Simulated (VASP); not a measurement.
Set up this calculation in VASP 6.6.1, as the native input.

```yaml
Task: single point
Functional: PBE
Potentials_or_basis: VASP PAW PBE potentials, release 64 (In_d, O)
Cutoff: 520 eV
k_mesh: 1 × 1 × 1, shifted
Occupations: gaussian, width 0.1 eV
Spin: no spin polarisation
Dipole_correction: no
Further_INCAR_settings: LREAL = Auto; ALGO = Normal; EDIFF = 1e-06; NBANDS = 104; ISYM = 0
```

The structure of In2O3 lies in POSCAR:

```
In2O3
1.0
    6.5906602421     -0.0869707458      0.1824237979
   -0.0872491509      6.5910351130      0.1829153579
    0.1754441013      0.1755624042      6.3708874902
In O
8 12
Direct
    0.1296023286      0.5897500604      0.1030266194
    0.6871535028      0.8401050587      0.1600719086
    0.4374261574      0.8977642024      0.7171360726
    0.1870874958      0.3402044780      0.6600568193
    0.2447093017      0.0904626958      0.2171380421
    0.6234428996      0.4037671966      0.4100713322
    0.9366783922      0.7826256572      0.6030584198
    0.7508313187      0.2764182813      0.9100865168
    0.2900533155      0.4135412168      0.3324204295
    0.3766760019      0.8355895860      1.0578141110
    0.5939852207      0.1506686290      0.2053768607
    0.7605210145      0.9430494423      0.8324440131
    0.4976607050      0.2469603533      0.7054310638
    0.1825549332      0.0297545725      0.5578166383
    0.7801769537      0.5295114960      0.1147933962
    0.6137207354      0.7373658284      0.4877449466
    0.8764798081      0.4332686157      0.6148388081
   -0.0023637610     -0.1554450585      0.2623107532
    0.0843116622      0.2667848203      0.9877306050
    0.1915726142      0.6506661260      0.7623006580
```

The input as run:

INCAR

```
SYSTEM = In2O3
PREC = Accurate ; ENCUT = 520
EDIFF = 1E-6 ; ISMEAR = 0
SIGMA = 0.1 ; LREAL = Auto
LASPH = .True. ; NELM = 100
ALGO = Normal ; ISIF = 2
LWAVE = .False. ; LCHARG = .False.
GGA = PE ; NBANDS = 104
ISYM = 0
```

KPOINTS

```
Automatic mesh
0
Gamma
  1 1 1
  0.25 0.25 0.25
```

Potentials or basis: VASP PAW PBE potentials, release 64 (In_d, O).

The run is started by

```bash
$ cat potpaw_PBE.64/In_d/POTCAR potpaw_PBE.64/O/POTCAR > POTCAR
$ mpirun -np 1 vasp_std > vasp.out
```

Results of the run:

```json
{"Pressure": "0.3 GPa", "Largest force": "0.023 eV/Å"}
```

Caveat: the k points lie up to 0.99 Å⁻¹ apart.

Wall time 39 s on 1 thread of Intel(R) Xeon(R) 6975P-C (Granite Rapids), on a shared host, peak memory 0.33 GiB.
